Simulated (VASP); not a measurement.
VASP runs on GeSe2 (space group I-42d) share one base input (LDA (Ceperley-Alder, Perdew-Zunger), plane waves, VASP's LDA PAW potentials (set 64)) and change the settings named in each case.

**POSCAR**
```
GeSe2
1
   -3.0021540000     3.0021540000     4.8402110000
    3.0021540000    -3.0021540000     4.8402110000
    3.0021540000     3.0021540000    -4.8402110000
Ge Se
2 4
Direct
  0.7500000000   0.2500000000   0.5000000000
  0.0000000000   0.0000000000   0.0000000000
  0.6370400000   0.6250000000   0.5120400000
  0.3750000000   0.8870400000   0.0120400000
  0.1129600000   0.1250000000   0.4879600000
  0.8750000000   0.3629600000   0.9879600000
```

### KPOINTS
```
Automatic mesh
0
Gamma
3 3 3
0 0 0
```

**INCAR**
```
ALGO=Normal
EDIFF=1E-6
ENCUT=300
ISIF=2
ISMEAR=-1
LASPH=.TRUE.
LCHARG=.FALSE.
LMAXMIX=4
LREAL=.FALSE.
LWAVE=.FALSE.
NELM=100
PREC=Accurate
SIGMA=0.01
SYSTEM=GeSe2
```

POTCAR, in this order: Ge_d Se (LDA.64 set). Program: vasp_std.

| change | E(σ→0) (eV/atom) | pressure (GPa) |
|---|---|---|
| base run | -4.6659 | -3.61 |
| GGA = PS, POTCAR Ge_d Se (PBE.64 set) | -4.4228 | -2.26 |
| GGA_COMPAT = .FALSE., LNONCOLLINEAR = .TRUE., LSORBIT = .TRUE., MAGMOM = 0.0 0.0 0.0 0.0 0.0 0.0 0.0 0.0 0.0 0.0 0.0 0.0 0.0 0.0 0.0 0.0 0.0 0.0, program vasp_ncl | -4.6845 | … |
| KPOINTS 8×8×8 Γ-centred mesh | -4.6667 | -3.60 |

### Question
What belongs in the gaps?

### Answer

- GGA_COMPAT = .FALSE., LNONCOLLINEAR = .TRUE., LSORBIT = .TRUE., MAGMOM = 0.0 0.0 0.0 0.0 0.0 0.0 0.0 0.0 0.0 0.0 0.0 0.0 0.0 0.0 0.0 0.0 0.0 0.0, program vasp_ncl, pressure (GPa): -3.58

Energies of different potentials or functionals have different zeros.  At 300 eV the pressure can carry a Pulay error.

Left out are runs that ran out of time, are held back, or changed the cell or the kind of run, fixed moments of cells without a moment, rows past the twelfth, gaps on odd meshes, pressures of charged cells and columns that move by less than the noise.

The structure comes from a computed database's GeSe2 entry (I-42d); how it stands against other phases isn't given here. The cell was not relaxed at this level, its lattice was scaled by up to 2.5 %.
